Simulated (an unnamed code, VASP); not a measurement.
# Cross-check of PbICl (1T-PbClI 5 layers, AA) between VASP and the unnamed code

One calculation is typed for both programs; each brings its own data sets. How far apart do they land? Of the first pair: The structure shown is the start of the unnamed-code relaxation below; VASP solves that cell, so the two are compared at the walk's first step.

Method: plane waves, with VASP 6.6.1 beside it; PBE with D3(BJ), in the unnamed code.

## 1. The starting structure

The cell holds 15 atoms: 5 I, 5 Pb and 5 Cl. Cell: a = 4.017 Å, b = 4.017 Å, c = 81.188 Å, α = 90.0°, β = 90.0°, γ = 120.0°. Vacuum lies along c.

## 2. The unnamed code: relaxation, PBE with D3(BJ)

The unnamed code runs on its default PAW (the set named soft_2) files.

The two programs are compared at the cell with which this relaxation starts, whose forces are those of its first step.

File input.yaml:

```yaml
crystal:
  lattice:
    - [4.017321, 0.0, 0.0]
    - [-2.0086605, 3.4791020412, 0.0]
    - [0.0, 0.0, 81.1881233038]
  atoms:
    - { symbol: I, position: [0.6666666667, 0.3333333333, 0.3454938833] }
    - { symbol: Pb, position: [0.0, 0.0, 0.3647478999] }
    - { symbol: Cl, position: [0.3333333333, 0.6666666667, 0.3757646244] }
    - { symbol: I, position: [0.6666666667, 0.3333333333, 0.4151792564] }
    - { symbol: Pb, position: [0.0, 0.0, 0.434433273] }
    - { symbol: Cl, position: [0.3333333333, 0.6666666667, 0.4454499975] }
    - { symbol: I, position: [0.6666666667, 0.3333333333, 0.4848646295] }
    - { symbol: Pb, position: [0.0, 0.0, 0.504118646] }
    - { symbol: Cl, position: [0.3333333333, 0.6666666667, 0.5151353705] }
    - { symbol: I, position: [0.6666666667, 0.3333333333, 0.5545500025] }
    - { symbol: Pb, position: [0.0, 0.0, 0.5738040191] }
    - { symbol: Cl, position: [0.3333333333, 0.6666666667, 0.5848207436] }
    - { symbol: I, position: [0.6666666667, 0.3333333333, 0.6242353756] }
    - { symbol: Pb, position: [0.0, 0.0, 0.6434893921] }
    - { symbol: Cl, position: [0.3333333333, 0.6666666667, 0.6545061167] }
  periodic: [true, true, false]
kpoints:
  mp_grid: { grid: [12, 12, 1] }
hamiltonian:
  xc: pbe
  dispersion: d3bj
scf:
  occupations: { method: fermi_dirac, width: 0.05 }
  convergence: { dr2_threshold: 1.0e-09 }
relax:
  f_tol: 0.004
  max_steps: 90
  cell: {}
output:
  write_potential: true
  write_density: true
  volumetric_format: npy
```

Launch:

```bash
$ dft run input.yaml --threads 4 --pin off --max-ram 12288MiB --backend cpu --events-out ev --progress --plain --runs-dir out
```

Numbers of over 12 decimals in the logs are rounded to 6 here.

Log:

```text
Warning: relax.cell: scf.convergence.dr2_threshold = 1e-9 eV is looser than the 1.21834694308e-10 eV advised for a relaxation that steers and ends on the stress (1e-10 eV for each atom of the cell: 15, times the square of relax.cell.stress_2d_tol = 0.05 N/m over 35.1 Å (the atoms' height at the walk's start and 5 Å past either face), 1.425e-2 GPa, over a crystal's default 0.05). What an SCF threshold leaves in a stress goes as its square root, and in the free energy as the threshold itself, and one threshold admits the most on a small cell: [figures from the program's tests cut] Set scf.convergence.dr2_threshold to 1.21834694308e-10 eV or tighter. [rest of the remark cut]
Engine: dft, aarch64-unknown-linux-gnu
Pseudopotentials: kind: paw
Pseudopotential: I, paw, valence charge 17, recommended cutoff 420 eV (normal), I.paw
Pseudopotential: Pb, paw, valence charge 14, recommended cutoff 420 eV (normal), Pb.paw
Pseudopotential: Cl, paw, valence charge 7, recommended cutoff 420 eV (normal), Cl.paw
Functional definition: PBE
  parameter kappa = 0.804
  parameter beta = 0.066725
  exchange = pbe_x(kappa = kappa, mu = beta*pi^2/3)
  correlation = pbe_c(beta = beta)
Crystal: 15 atoms, lattice volume = 1134.740 Å³
Basis set: ecut = 420 eV, 22303 PW (Γ), exchange–correlation on 54×54×1152 points (8 copies of the dense FFT grid, shifted against one another)
Bands: 114, of which v1, the nominal top of the filled ones, is band 95 counted from 1 (94 counted from 0)
Symmetry: 6 space group operations
Space group: P3m1 (ITA 156), of the structure as read, at distance tolerance 1.0e-4 Å
k-points: 19 of 144 (time reversal used)
Non-local potential: I, projectors of the file, l = 0: 2, l = 1: 2, l = 2: 2, l = 3: 2
Non-local potential: Pb, projectors of the file, l = 0: 2, l = 1: 2, l = 2: 2, l = 3: 2
Non-local potential: Cl, projectors of the file, l = 0: 2, l = 1: 2, l = 2: 2
PAW form: soft (Blöchl's): semilocal exchange-correlation on the pseudo side does not see the compensation charge
PAW one-centre angular grid: I, 590 points (default); XC on 64 Gauss nodes
PAW one-centre angular grid: Pb, 590 points (default); XC on 64 Gauss nodes
PAW one-centre angular grid: Cl, 110 points (default); XC on 64 Gauss nodes
Initial density: superposition of atomic densities (neutral atoms: chi_scale 0, normalization atom), corrected by the library's trained network
Initial wavefunctions: pseudopotential atomic-orbital guess
Functional: x = pbe(κ = 0.804, μ = 0.219515), c = pbe(β = 0.066725)
SCF iter   1: F=—  HF=-102494.876483 eV  |F-HF|=—  |Δ(HF+E_count)|=         —  Δρ=2.86e-3  dr2=9.43e-1  ethr=1.77e-3  ⟨swp⟩=14.8  Hψ=15590  notcnv=0  defer=103
preconditioner: auto → LDOS  [insulator: Δε(μ)=0.138 eV  Ē_g=14.613 eV  σ=0.050 eV  W_gap=0.56  n_scr=190 (ndim 8)  ℏωp=13.0 eV  f_vac=0.649  D(μ)=0.93/eV (n_scr^D=8)  ε∞_Penn≈1.8  β→1.0]
SCF iter   2: F=—  HF=-102495.203166 eV  |F-HF|=—  |Δ(HF+E_count)|=   3.27e-1  Δρ=6.13e-3  dr2=2.22e0  ethr=4.96e-4  ⟨swp⟩=5.3  Hψ=5065  notcnv=0  defer=222  recentre
SCF iter   3: F=—  HF=-102494.831545 eV  |F-HF|=—  |Δ(HF+E_count)|=   3.72e-1  Δρ=1.31e-3  dr2=1.70e-1  ethr=4.96e-4  ⟨swp⟩=6.5  Hψ=4986  notcnv=0  defer=218
SCF iter   4: F=—  HF=-102494.806886 eV  |F-HF|=—  |Δ(HF+E_count)|=   2.47e-2  Δρ=3.78e-4  dr2=1.17e-2  ethr=8.93e-5  ⟨swp⟩=4.2  Hψ=4071  notcnv=0  defer=219
SCF iter   5: F=—  HF=-102494.806941 eV  |F-HF|=—  |Δ(HF+E_count)|=   5.54e-5  Δρ=1.95e-4  dr2=2.29e-3  ethr=6.17e-6  ⟨swp⟩=3.0  Hψ=3852  notcnv=0  defer=215
SCF iter   6: F=—  HF=-102494.806925 eV  |F-HF|=—  |Δ(HF+E_count)|=   1.58e-5  Δρ=1.09e-4  dr2=8.18e-4  ethr=1.21e-6  ⟨swp⟩=2.9  Hψ=3927  notcnv=0  defer=215
SCF iter   7: F=—  HF=-102494.806911 eV  |F-HF|=—  |Δ(HF+E_count)|=   1.45e-5  Δρ=5.61e-5  dr2=1.32e-4  ethr=4.30e-7  ⟨swp⟩=2.7  Hψ=3066  notcnv=0  defer=215
SCF iter   8: F=—  HF=-102494.806925 eV  |F-HF|=—  |Δ(HF+E_count)|=   1.42e-5  Δρ=3.05e-5  dr2=3.32e-5  ethr=6.93e-8  ⟨swp⟩=3.0  Hψ=3645  notcnv=0  defer=215
SCF iter   9: F=—  HF=-102494.806935 eV  |F-HF|=—  |Δ(HF+E_count)|=   1.04e-5  Δρ=1.95e-5  dr2=2.89e-5  ethr=1.75e-8  ⟨swp⟩=2.8  Hψ=3664  notcnv=0  defer=215
SCF iter  10: F=—  HF=-102494.806938 eV  |F-HF|=—  |Δ(HF+E_count)|=   2.44e-6  Δρ=8.31e-6  dr2=3.62e-6  ethr=1.52e-8  ⟨swp⟩=2.8  Hψ=3060  notcnv=0  defer=215
[...]
SCF converged after 7 iterations
an eigenvalue changed by more than its tolerance at an iteration that met the thresholds in force, so the SCF went on 1 time: the last check found none over its tolerance
Free energy (F): -102511.132148 eV
Harris-Foulkes:  -102511.132148 eV  (|F-HF|=4.59e-8)
Internal energy: -102511.132148 eV  (E = F + TS)
E sigma→0 (E₀):  -102511.132148 eV
Fermi energy:    -5.294662 eV
--- Per-component energies (eV) ---
  E_band       = -4638.468319
  E_kinetic    = 3177.403273
  E_local      = -1891395.062828  (includes V_loc(G=0)·N_el)
  E_nonlocal   = 1437.819841
  E_hartree    = 943883.257400
  E_xc         = -2280.753552
  E_vxc        = -1914.469703  (∫ρ·V_xc dr)
  E_paw        = -79388.029468  (= ΣΔE_a)
  E_vpaw       = -3710.670467  (= ΣTr[D̂ρ^β])
  E_aug_tail   = 0.000574  (compensation charges beyond the density's cutoff)
  E_ewald      = 922057.902651
  E_disp       = -3.670038  (pairwise vdW)
  E_smearing   = -0.000000  (= −TS)
  E_closure    = -0.000000  (closes the sum)
  Σ components = -102511.132148   (vs F -102511.132148, Δ=0.00e0)
--- Forces (eV/Å), atoms counted from 1 ---
  atom   1  I      0.00000000    -0.00000000    -0.00147727
  atom   2  Pb     0.00000000    -0.00000000     0.00089611
  atom   3  Cl     0.00000000     0.00000000     0.00029862
  atom   4  I      0.00000000    -0.00000000    -0.00045149
  atom   5  Pb     0.00000000    -0.00000000     0.00015118
  atom   6  Cl     0.00000000     0.00000000     0.00001073
  atom   7  I      0.00000000    -0.00000000    -0.00091686
  atom   8  Pb    -0.00000000    -0.00000000     0.00088215
  atom   9  Cl     0.00000000     0.00000000     0.00002344
  atom  10  I      0.00000000    -0.00000000    -0.00049175
  atom  11  Pb    -0.00000000    -0.00000000     0.00066069
  atom  12  Cl     0.00000000     0.00000000     0.00015614
  atom  13  I      0.00000000    -0.00000000    -0.00054172
  atom  14  Pb     0.00000000    -0.00000000     0.00021892
  atom  15  Cl     0.00000000     0.00000000     0.00058229
  max |Σ_I F_I| component: 1.17e-6 eV/Å
--- 2D stress c σ (N/m, compression-positive) ---
        0.015266      -0.000000      -0.000000
        0.000000       0.015266      -0.000000
       -0.000000      -0.000000       0.000000
  P = ½ c Tr σ = 0.0153 N/m
--- Band table (eV; the first three rows and the last of 19) ---
  k-point 0: bands = [... 91 lower, -6.7583, -6.5561, -6.5561, -6.4632, -4.3968, -4.1177, -3.8724, -3.6291, ... 15 higher]
  k-point 1: bands = [... 91 lower, -6.7927, -6.6307, -6.5849, -6.4343, -4.2186, -3.9606, -3.7171, -3.4739, ... 15 higher]
  k-point 2: bands = [... 91 lower, -6.8854, -6.6576, -6.6477, -6.4077, -3.9798, -3.7226, -3.4801, -3.2374, ... 15 higher]
  k-point 18: bands = [... 91 lower, -7.0182, -6.9185, -6.6675, -6.3752, -3.1452, -2.7864, -2.5614, -2.5081, ... 15 higher]
  ° read free of the cell's end (the report's vacuum.weakly_bound_levels)
--- Relaxed structure (15 steps of the walk, 15 accepted, 2 SCFs on fresh bases) ---
  F+E_penalty+E_count = -102511.13214834 eV   max|allowed force component| = 1.477e-3 eV/Å   (the final SCF, on the basis selected at the relaxed cell)
  cell:  # Å, volume = 1399.7070 Å³
    - [4.461768, 0, 0]
    - [-2.230884, 3.864005, 0]
    - [0, 0, 81.1881233038]
  atoms:
    - { symbol: I, position: [0.666667, 0.333333, 0.324243] }
    - { symbol: Pb, position: [-4.224031737226283e-17, 0, 0.348444] }
    - { symbol: Cl, position: [0.333333, 0.666667, 0.365546] }
    - { symbol: I, position: [0.666667, 0.333333, 0.402052] }
    - { symbol: Pb, position: [-2.1464047712135242e-17, 0, 0.426149] }
    - { symbol: Cl, position: [0.333333, 0.666667, 0.443229] }
    - { symbol: I, position: [0.666667, 0.333333, 0.479606] }
    - { symbol: Pb, position: [-1.0952826134707438e-18, 0, 0.503696] }
    - { symbol: Cl, position: [0.333333, 0.666667, 0.520776] }
    - { symbol: I, position: [0.666667, 0.333333, 0.557152] }
    - { symbol: Pb, position: [1.927861699909918e-17, 0, 0.581245] }
    - { symbol: Cl, position: [0.333333, 0.666667, 0.598334] }
    - { symbol: I, position: [0.666667, 0.333333, 0.634836] }
    - { symbol: Pb, position: [4.0144073439759825e-17, 0, 0.658984] }
    - { symbol: Cl, position: [0.333333, 0.666667, 0.676304] }
```

Wall time 37 min (4 threads of Arm Neoverse V1, shared host); peak memory 4.6 GiB.

(Part 1 of 2 ends here.)

[Lines on the potential files, build, host, timing and source positions are cut from VASP's logs without a mark.]

[Logs are printed without paths, hosts, clocks, repeated set-up lines and the standing remarks that a program may print on its own settings, such as how far it seeks lower states.]

[Hosts, paths, dates, database ids (printed as entryN), source tags and the programs' standing remarks are cut or masked in the printed files.]

[VASP runs that did not converge can be left out without a line of their own.]
